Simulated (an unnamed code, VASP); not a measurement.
## CdF2: VASP beside the unnamed code

One calculation is typed for both programs; each brings its own data sets. How far apart do they land? The cell is taken from a series of runs on this material, whose earlier steps may have relaxed, scaled, displaced or heated it; both programs get it as it stands.

Calculated with the unnamed code; plane waves, with VASP 6.6.1 beside it; PBE.

## 1. Starting point

The cell holds 3 atoms: 1 Cd and 2 F. Cell: a = 3.660 Å, b = 3.581 Å, c = 27.600 Å, α = 90.0°, β = 90.0°, γ = 120.7°. Vacuum lies along c.

As a file:

```xyz
3
Lattice="3.6603 0.0000 0.0000 -1.8302 3.0776 0.0000 0.0000 0.0000 27.6000" Properties=species:S:1:pos:R:3
Cd    0.0000    0.0000   10.0000
F     0.0000    2.0545   10.9612
F     1.8302    1.0231    9.0388
```

## 2. VASP: zone-centre phonons, PBE, pair 1

Second derivatives magnify differences that forces hide, and they need a tight electronic threshold.

Lines of VASP's logs that name or quote its potential files are left out.

INCAR reads:

```
SYSTEM = CdF2
PREC = Accurate
ENCUT = 600
EDIFF = 1E-08
NELM = 120
ISMEAR = 0
SIGMA = 0.01
LREAL = .FALSE.
ALGO = Normal
GGA = PE
NBANDS = 19
LORBIT = 11
LWAVE = .FALSE.
LCHARG = .FALSE.
ISIF = 2
IBRION = 8
LASPH = .TRUE.
GGA_COMPAT = .FALSE.
EFERMI = MIDGAP
NELMDL = -8
KPAR = 2
```

POSCAR reads:

```
CdF2
1.0
    3.6603448172      0.0000000000      0.0000000000
   -1.8301724086      3.0776229111      0.0000000000
    0.0000000000      0.0000000000     27.6000000000
Cd F
1 2
Direct
    0.0000000000      0.0000000000      0.3623188406
    0.3337825053      0.6675650106      0.3971461296
    0.6662174947      0.3324349894      0.3274915516
```

KPOINTS reads:

```
Automatic mesh
0
Gamma
9 9 1
0 0 0
```

The projector-augmented-wave data sets are Cd and F (PBE family, release 64).

Command:

```console
> mpirun -np 2 vasp_std
```

Numbers of over 12 decimals in the logs are rounded to 6 here.

What it wrote:

```text
[banner, memory and clock lines left out]
running    2 mpi-ranks, on    1 nodes
 distrk:  each k-point on    1 cores,    2 groups
 distr:  one band on    1 cores,    1 groups

 POSCAR found type information on POSCAR CdF
 POSCAR found :  2 types and       3 ions
 LDA part: xc-table for (Slater+PW92), standard interpolation
 POSCAR, INCAR and KPOINTS ok, starting setup
 FFT: planning ... GRIDC
 FFT: planning ... GRID_SOFT
 FFT: planning ... GRID
 WAVECAR not read
 entering main loop
       N       E                     dE             d eps       ncg     rms          rms(c)
DAV:   1     0.270838638707E+03    0.27084E+03   -0.10326E+04   974   0.112E+03
DAV:   2     0.230270095744E+02   -0.24781E+03   -0.23810E+03  1380   0.268E+02
DAV:   3    -0.120599400223E+02   -0.35087E+02   -0.34988E+02  1071   0.119E+02
DAV:   4    -0.126262995250E+02   -0.56636E+00   -0.56590E+00  1112   0.176E+01
DAV:   5    -0.126304367400E+02   -0.41372E-02   -0.41369E-02  1114   0.137E+00
DAV:   6    -0.126304910342E+02   -0.54294E-04   -0.54294E-04  1155   0.155E-01
DAV:   7    -0.126304919221E+02   -0.88791E-06   -0.88792E-06  1152   0.164E-02
DAV:   8    -0.126304919386E+02   -0.16516E-07   -0.16466E-07  1159   0.209E-03    0.101E+01
DAV:   9    -0.106771675326E+02    0.19533E+01   -0.76141E+00  1351   0.438E+01    0.722E+00
DAV:  10    -0.107084735072E+02   -0.31306E-01   -0.91704E-01  1010   0.910E+00    0.462E+00
DAV:  11    -0.106883880950E+02    0.20085E-01   -0.29711E-01  1139   0.457E+00    0.110E+00
DAV:  12    -0.106703658229E+02    0.18022E-01   -0.81644E-02  1077   0.280E+00    0.163E-01
DAV:  13    -0.106712334929E+02   -0.86767E-03   -0.57213E-03  1018   0.846E-01    0.170E-01
DAV:  14    -0.106714059029E+02   -0.17241E-03   -0.50843E-04  1138   0.232E-01    0.670E-02
[...]
DAV:  23    -0.106718451681E+02   -0.37509E-06   -0.46391E-08   928   0.911E-04    0.163E-04
DAV:  24    -0.106718454078E+02   -0.23971E-06   -0.12201E-08   947   0.746E-04    0.220E-04
DAV:  25    -0.106718457267E+02   -0.31888E-06   -0.92677E-09   847   0.652E-04    0.740E-05
DAV:  26    -0.106718457918E+02   -0.65128E-07   -0.45274E-10   930   0.187E-04    0.828E-05
DAV:  27    -0.106718458602E+02   -0.68348E-07   -0.60163E-10   881   0.231E-04    0.178E-05
DAV:  28    -0.106718458721E+02   -0.11964E-07    0.11582E-10   953   0.594E-05    0.111E-05
DAV:  29    -0.106718458888E+02   -0.16691E-07    0.10026E-10   813   0.442E-05    0.369E-06
DAV:  30    -0.106718458911E+02   -0.22724E-08    0.14469E-10   924   0.132E-05
   1 F= -.10671846E+02 E0= -.10671846E+02  d E =0.000000E+00
 Linear response reoptimize wavefunctions to high precision
DAV:   1    -0.106718458916E+02   -0.50704E-09    0.15518E-10   791   0.121E-05
DAV:   2    -0.106718458916E+02   -0.21828E-10    0.15990E-10   961   0.243E-06
 Linear response DOF=           6
 Linear response progress:
  Degree of freedom:   1/  6
       N       E                     dE             d eps       ncg     rms          rms(c)
RMM:   1    -0.436255899231E+00   -0.43626E+00   -0.23423E-01  1672   0.317E+00
RMM:   2    -0.433787765762E+00    0.24681E-02   -0.72205E-03  1499   0.542E-01    0.134E-01
RMM:   3    -0.432858196331E+00    0.92957E-03   -0.35873E-04  1481   0.117E-01    0.654E-02
RMM:   4    -0.432138617709E+00    0.71958E-03   -0.12688E-04  1602   0.769E-02    0.175E-02
RMM:   5    -0.431927771815E+00    0.21085E-03   -0.77351E-06  1622   0.225E-02    0.486E-03
RMM:   6    -0.431930432784E+00   -0.26610E-05   -0.71368E-07  1687   0.580E-03    0.844E-04
RMM:   7    -0.431931759684E+00   -0.13269E-05   -0.39474E-08  1700   0.140E-03    0.305E-04
RMM:   8    -0.431930392842E+00    0.13668E-05   -0.30867E-09  1736   0.344E-04    0.504E-05
RMM:   9    -0.431929671834E+00    0.72101E-06   -0.70067E-10  1637   0.150E-04    0.147E-05
RMM:  10    -0.431929717583E+00   -0.45749E-07   -0.28862E-11  1689   0.335E-05    0.340E-06
RMM:  11    -0.431929724560E+00   -0.69769E-08    0.45035E-10  1720   0.197E-05    0.144E-06
 first order change of Fermi-energy  -0.80465E-04
 force on displaced ion       1 direction 1 :  -6.257   0.000   0.000
 Linear response progress:
  Degree of freedom:   2/  6
       N       E                     dE             d eps       ncg     rms          rms(c)
RMM:   1    -0.435948801469E+00   -0.43595E+00   -0.23356E-01  1701   0.318E+00
RMM:   2    -0.433252527072E+00    0.26963E-02   -0.74505E-03  1504   0.544E-01    0.137E-01
RMM:   3    -0.432335480516E+00    0.91705E-03   -0.37335E-04  1503   0.119E-01    0.667E-02
RMM:   4    -0.431636082688E+00    0.69940E-03   -0.13273E-04  1620   0.782E-02    0.176E-02
RMM:   5    -0.431435369808E+00    0.20071E-03   -0.75549E-06  1666   0.221E-02    0.500E-03
RMM:   6    -0.431434515772E+00    0.85404E-06   -0.50502E-07  1692   0.504E-03    0.105E-03
RMM:   7    -0.431436507521E+00   -0.19917E-05   -0.59672E-08  1695   0.174E-03    0.649E-04
RMM:   8    -0.431435596858E+00    0.91066E-06   -0.16490E-08  1758   0.847E-04    0.747E-05
RMM:   9    -0.431434802564E+00    0.79429E-06   -0.92110E-10  1690   0.150E-04    0.229E-05
RMM:  10    -0.431434544528E+00    0.25804E-06   -0.12432E-10  1768   0.663E-05    0.976E-06
RMM:  11    -0.431434637485E+00   -0.92958E-07   -0.39328E-10  1794   0.660E-05    0.593E-06
RMM:  12    -0.431434619288E+00    0.18198E-07   -0.12665E-10  1801   0.372E-05    0.603E-06
[...]
RMM:   3    -0.459806604383E+00    0.14235E-02   -0.56841E-04  1782   0.155E-01    0.773E-02
RMM:   4    -0.459063645471E+00    0.74296E-03   -0.18005E-04  1793   0.928E-02    0.386E-02
RMM:   5    -0.458388657896E+00    0.67499E-03   -0.19496E-04  1800   0.798E-02    0.136E-02
RMM:   6    -0.458370173330E+00    0.18485E-04   -0.60930E-05  1770   0.383E-02    0.541E-03
RMM:   7    -0.458457093718E+00   -0.86920E-04   -0.91044E-06  1798   0.144E-02    0.319E-03
RMM:   8    -0.458470400563E+00   -0.13307E-04   -0.40897E-06  1836   0.803E-03    0.145E-03
RMM:   9    -0.458478313435E+00   -0.79129E-05   -0.47151E-06  1870   0.738E-03    0.521E-04
RMM:  10    -0.458476799278E+00    0.15142E-05   -0.71857E-07  1846   0.263E-03    0.347E-04
RMM:  11    -0.458477457674E+00   -0.65840E-06   -0.39450E-07  1864   0.182E-03    0.157E-04
RMM:  12    -0.458477277060E+00    0.18061E-06   -0.41086E-08  1852   0.696E-04    0.941E-05
RMM:  13    -0.458477411357E+00   -0.13430E-06   -0.53500E-08  1870   0.563E-04    0.411E-05
RMM:  14    -0.458477527206E+00   -0.11585E-06   -0.64755E-08  1842   0.232E-04    0.273E-05
RMM:  15    -0.458477646799E+00   -0.11959E-06    0.14404E-07  1850   0.184E-04    0.125E-05
RMM:  16    -0.458477617363E+00    0.29436E-07    0.11994E-07  1838   0.141E-04    0.515E-06
RMM:  17    -0.458477580073E+00    0.37290E-07    0.46333E-08  1807   0.608E-05    0.208E-06
RMM:  18    -0.458477594446E+00   -0.14374E-07    0.19161E-08  1747   0.486E-05    0.585E-07
RMM:  19    -0.458477589854E+00    0.45929E-08    0.20618E-08  1657   0.287E-05    0.295E-07
 first order change of Fermi-energy  -0.38106E-03
 force on displaced ion       1 direction 3 :  -0.000  -0.763  -8.796
 Linear response progress:
  Degree of freedom:   4/  6
       N       E                     dE             d eps       ncg     rms          rms(c)
RMM:   1    -0.530974895776E+00   -0.53097E+00    0.70762E-01  3203   0.474E+00
RMM:   2    -0.528797265393E+00    0.21776E-02   -0.75817E-03  2416   0.666E-01    0.140E-01
RMM:   3    -0.529952370958E+00   -0.11551E-02   -0.41387E-04  2205   0.142E-01    0.804E-02
RMM:   4    -0.531368739134E+00   -0.14164E-02   -0.21241E-04  2358   0.994E-02    0.119E-02
RMM:   5    -0.531358320264E+00    0.10419E-04   -0.99571E-06  2617   0.170E-02    0.410E-03
RMM:   6    -0.531301802096E+00    0.56518E-04   -0.67998E-07  2577   0.573E-03    0.674E-04
RMM:   7    -0.531314106961E+00   -0.12305E-04   -0.58592E-08  2743   0.146E-03    0.342E-04
RMM:   8    -0.531316471641E+00   -0.23647E-05   -0.12115E-08  2738   0.723E-04    0.544E-05
RMM:   9    -0.531316435492E+00    0.36149E-07   -0.13896E-09  2834   0.981E-05    0.246E-05
RMM:  10    -0.531316503766E+00   -0.68274E-07   -0.19571E-09  2759   0.627E-05    0.305E-06
RMM:  11    -0.531316487590E+00    0.16176E-07   -0.40000E-09  2754   0.299E-05    0.186E-06
RMM:  12    -0.531316485862E+00    0.17284E-08   -0.38740E-09  2640   0.283E-05    0.372E-07
 first order change of Fermi-energy   0.14755E-03
 force on displaced ion       2 direction 1 :  -3.338  -0.001   0.000
 Linear response progress:
  Degree of freedom:   5/  6
       N       E                     dE             d eps       ncg     rms          rms(c)
RMM:   1    -0.530753383863E+00   -0.53075E+00    0.70737E-01  1971   0.474E+00
RMM:   2    -0.528289136876E+00    0.24642E-02   -0.79177E-03  1465   0.678E-01    0.147E-01
RMM:   3    -0.529450910055E+00   -0.11618E-02   -0.42006E-04  1340   0.143E-01    0.841E-02
RMM:   4    -0.530867314678E+00   -0.14164E-02   -0.20661E-04  1464   0.980E-02    0.119E-02
RMM:   5    -0.530865760516E+00    0.15542E-05   -0.93009E-06  1637   0.166E-02    0.481E-03
RMM:   6    -0.530810272764E+00    0.55488E-04   -0.83625E-07  1621   0.632E-03    0.750E-04
RMM:   7    -0.530815801267E+00   -0.55285E-05   -0.32889E-08  1728   0.130E-03    0.383E-04
RMM:   8    -0.530820711193E+00   -0.49099E-05   -0.66789E-09  1594   0.708E-04    0.105E-04
RMM:   9    -0.530821032806E+00   -0.32161E-06   -0.19970E-09  1714   0.240E-04    0.280E-05
RMM:  10    -0.530821075537E+00   -0.42731E-07   -0.56107E-10  1778   0.697E-05    0.131E-05
RMM:  11    -0.530821081725E+00   -0.61880E-08    0.10715E-10  1778   0.567E-05    0.675E-06
 first order change of Fermi-energy  -0.27272E+00
 force on displaced ion       2 direction 2 :  -0.000  -3.863  -0.283
 Linear response progress:
  Degree of freedom:   6/  6
       N       E                     dE             d eps       ncg     rms          rms(c)
RMM:   1    -0.564720252444E+00   -0.56472E+00    0.60690E-01  1897   0.459E+00
RMM:   2    -0.559931857285E+00    0.47884E-02   -0.84592E-03  1475   0.698E-01    0.159E-01
RMM:   3    -0.560855926430E+00   -0.92407E-03   -0.62477E-04  1678   0.167E-01    0.881E-02
RMM:   4    -0.561780659342E+00   -0.92473E-03   -0.22369E-04  1582   0.931E-02    0.160E-02
RMM:   5    -0.561893436467E+00   -0.11278E-03   -0.35242E-05  1774   0.305E-02    0.747E-03
RMM:   6    -0.561851540061E+00    0.41896E-04   -0.58929E-06  1694   0.129E-02    0.399E-03
RMM:   7    -0.561757944910E+00    0.93595E-04   -0.24935E-06  1743   0.796E-03    0.200E-03
RMM:   8    -0.561710517863E+00    0.47427E-04   -0.12113E-06  1755   0.448E-03    0.116E-03
RMM:   9    -0.561693678234E+00    0.16840E-04   -0.18507E-06  1847   0.525E-03    0.677E-04
RMM:  10    -0.561691286060E+00    0.23922E-05   -0.84073E-07  1857   0.310E-03    0.394E-04
RMM:  11    -0.561683164422E+00    0.81216E-05   -0.37076E-07  1839   0.195E-03    0.189E-04
RMM:  12    -0.561682096205E+00    0.10682E-05   -0.41353E-08  1847   0.572E-04    0.124E-04
RMM:  13    -0.561680496493E+00    0.15997E-05   -0.66564E-08  1877   0.832E-04    0.596E-05
RMM:  14    -0.561680440278E+00    0.56215E-07   -0.55103E-09  1868   0.227E-04    0.437E-05
RMM:  15    -0.561679841082E+00    0.59920E-06    0.27568E-08  1874   0.341E-04    0.151E-05
RMM:  16    -0.561679645079E+00    0.19600E-06    0.66140E-08  1856   0.118E-04    0.112E-05
RMM:  17    -0.561679618010E+00    0.27069E-07    0.22660E-08  1870   0.140E-04    0.391E-06
RMM:  18    -0.561679539387E+00    0.78623E-07    0.82881E-09  1860   0.804E-05    0.316E-06
RMM:  19    -0.561679555009E+00   -0.15623E-07    0.30355E-09  1817   0.575E-05    0.140E-06
RMM:  20    -0.561679541387E+00    0.13622E-07    0.38962E-09  1727   0.465E-05    0.926E-07
RMM:  21    -0.561679537513E+00    0.38739E-08   -0.37037E-10  1696   0.381E-05    0.477E-07
 first order change of Fermi-energy  -0.20518E+01
 force on displaced ion       2 direction 3 :   0.000  -0.292  -4.922
 Linear response finished
```

From OUTCAR (step 2):

```text
ion  position               nearest neighbor table
   1  0.000  0.000  0.362-   3 2.27   2 2.27   3 2.31   3 2.31   2 2.31   2 2.31
   2  0.334  0.668  0.397-   1 2.27   1 2.31   1 2.31
   3  0.666  0.332  0.327-   1 2.27   1 2.31   1 2.31

  LATTYP: Found a base centered orthorhombic cell.
 ALAT       =     3.6603448172
 B/A-ratio  =     1.6816027259
 C/A-ratio  =     7.5402732197

 Subroutine GETGRP returns: Found  4 space group operations
 (whereof  2 operations were pure point group operations)

The static configuration has the point symmetry C_1h.
 The point group associated with its full space group is C_2h.

 Found     25 irreducible k-points:

   k-points           NKPTS =     25   k-points in BZ     NKDIM =     25   number of bands    NBANDS=     19

   dimension x,y,z NGX =    30 NGY =   30 NGZ =  224
   dimension x,y,z NGXF=    60 NGYF=   60 NGZF=  448

   ENCUT  =  600.0 eV  44.10 Ry    6.64 a.u.   7.31  7.15 55.12*2*pi/ulx,y,z

   NELECT =      26.0000    total number of electrons

 k-points in reciprocal lattice and weights: Automatic mesh
   0.00000000  0.00000000  0.00000000       0.012
   0.11111111 -0.00000000  0.00000000       0.049
   0.22222222  0.00000000  0.00000000       0.049
   0.33333333  0.00000000  0.00000000       0.049
   0.44444444  0.00000000  0.00000000       0.049
   0.00000000  0.11111111  0.00000000       0.025
   0.11111111  0.11111111  0.00000000       0.049
   0.22222222  0.11111111  0.00000000       0.049
   0.33333333  0.11111111  0.00000000       0.049
[...]
0.00000000  0.44444444  0.00000000       0.025
   0.11111111  0.44444444  0.00000000       0.025

 average (electrostatic) potential at core
       1 -45.6299       2 -84.0711       3 -84.0711

  Total       -0.6914176     -0.1257492     -0.0092435      0.0000000      0.0209192      0.0000000
  in kB       -3.5629073     -0.6479913     -0.0476322      0.0000000      0.1077975      0.0000000
  external PRESSURE =      -1.4195103 kB  Pullay stress =       0.0000000 kB

  energy-cutoff  :      600.00
  volume of cell :      310.92
      direct lattice vectors                 reciprocal lattice vectors
     3.660344817  0.000000000  0.000000000     0.273198305  0.162463048  0.000000000
    -1.830172409  3.077622911  0.000000000     0.000000000  0.324926097  0.000000000
     0.000000000  0.000000000 27.600000000     0.000000000  0.000000000  0.036231884

 POSITION                                       TOTAL-FORCE (eV/Angst)
 -----------------------------------------------------------------------------------
      0.00000      0.00000     10.00000         0.000000      0.000000      0.000000
      0.00000      2.05451     10.96123         0.000000      0.011212      0.057383
      1.83017      1.02311      9.03877        -0.000000     -0.011212     -0.057383
 -----------------------------------------------------------------------------------
    total drift:                                0.000000      0.000005      0.000036

 Eigenvectors and eigenvalues of the dynamical matrix
 ----------------------------------------------------

   1 f  =    8.855473 THz    55.640579 2PiTHz  295.386789 cm-1    36.623278 meV
             X         Y         Z           dx          dy          dz
      0.000000  0.000000 10.000000     0.000000   -0.200411   -0.461327
      0.000000  2.054513 10.961233    -0.000000    0.243546    0.560528
      1.830172  1.023110  9.038767    -0.000000    0.243546    0.560528

   2 f  =    8.398728 THz    52.770767 2PiTHz  280.151427 cm-1    34.734334 meV
             X         Y         Z           dx          dy          dz
      0.000000  0.000000 10.000000     0.000000   -0.000000   -0.000000
      0.000000  2.054513 10.961233    -0.000000    0.095052    0.700689
      1.830172  1.023110  9.038767     0.000000   -0.095052   -0.700689

   3 f  =    7.778753 THz    48.875346 2PiTHz  259.471268 cm-1    32.170323 meV
             X         Y         Z           dx          dy          dz
      0.000000  0.000000 10.000000    -0.000000    0.460881   -0.200572
      0.000000  2.054513 10.961233     0.000000   -0.560712    0.243479
      1.830172  1.023110  9.038767     0.000000   -0.560712    0.243479

   4 f  =    7.301287 THz    45.875336 2PiTHz  243.544704 cm-1    30.195681 meV
             X         Y         Z           dx          dy          dz
      0.000000  0.000000 10.000000    -0.505177    0.000000   -0.000000
      0.000000  2.054513 10.961233     0.610244    0.000000   -0.000000
      1.830172  1.023110  9.038767     0.610244   -0.000000    0.000000

   5 f  =    7.189466 THz    45.172745 2PiTHz  239.814759 cm-1    29.733227 meV
             X         Y         Z           dx          dy          dz
      0.000000  0.000000 10.000000     0.000000   -0.000000    0.000000
      0.000000  2.054513 10.961233    -0.000000    0.700689   -0.095052
      1.830172  1.023110  9.038767    -0.000000   -0.700689    0.095052

   6 f  =    6.795094 THz    42.694836 2PiTHz  226.659945 cm-1    28.102239 meV
             X         Y         Z           dx          dy          dz
      0.000000  0.000000 10.000000    -0.000000   -0.000000   -0.000000
      0.000000  2.054513 10.961233    -0.707107   -0.000000    0.000000
      1.830172  1.023110  9.038767     0.707107    0.000000   -0.000000

   7 f/i=    0.000002 THz     0.000012 2PiTHz    0.000062 cm-1     0.000008 meV
             X         Y         Z           dx          dy          dz
      0.000000  0.000000 10.000000    -0.000000   -0.812459    0.295448
      0.000000  2.054513 10.961233    -0.000000   -0.334004    0.121459
      1.830172  1.023110  9.038767    -0.000000   -0.334004    0.121459

   8 f/i=    0.004631 THz     0.029096 2PiTHz    0.154464 cm-1     0.019151 meV
             X         Y         Z           dx          dy          dz
      0.000000  0.000000 10.000000     0.000000   -0.295526   -0.812194
      0.000000  2.054513 10.961233     0.000000   -0.121365   -0.334326
      1.830172  1.023110  9.038767     0.000000   -0.121365   -0.334326

   9 f/i=    0.021661 THz     0.136098 2PiTHz    0.722521 cm-1     0.089581 meV
             X         Y         Z           dx          dy          dz
      0.000000  0.000000 10.000000     0.863016    0.000000    0.000000
      0.000000  2.054513 10.961233     0.357214    0.000000    0.000000
      1.830172  1.023110  9.038767     0.357214    0.000000    0.000000

 ELASTIC MODULI CONTR FROM IONIC RELAXATION (kBar)
 Direction    XX          YY          ZZ          XY          YZ          ZX
 --------------------------------------------------------------------------------
 XX         -73.3045    -76.9315    -61.1031     -0.0000      1.1845      0.0000
 YY         -76.9315    -87.7113    -65.1154     -0.0000    -16.3309      0.0000
 ZZ         -61.1031    -65.1154    -51.0729     -0.0000     -1.5052      0.0000
 XY          -0.0000     -0.0000     -0.0000     -1.2092      0.0000      6.2827
 YZ           1.1845    -16.3309     -1.5052      0.0000    -44.3080     -0.0000
 ZX           0.0000      0.0000      0.0000      6.2827     -0.0000    -32.6441
 --------------------------------------------------------------------------------
```

(Continued in part 2 of 3.)

[Lines on the potential files, build, host, timing and source positions are cut from VASP's logs without a mark.]

[Logs are printed without paths, hosts, clocks, repeated set-up lines and the standing remarks that a program may print on its own settings, such as how far it seeks lower states.]

[Hosts, paths, dates, database ids (printed as entryN), source tags and the programs' standing remarks are cut or masked in the printed files.]

[VASP runs that did not converge can be left out without a line of their own.]
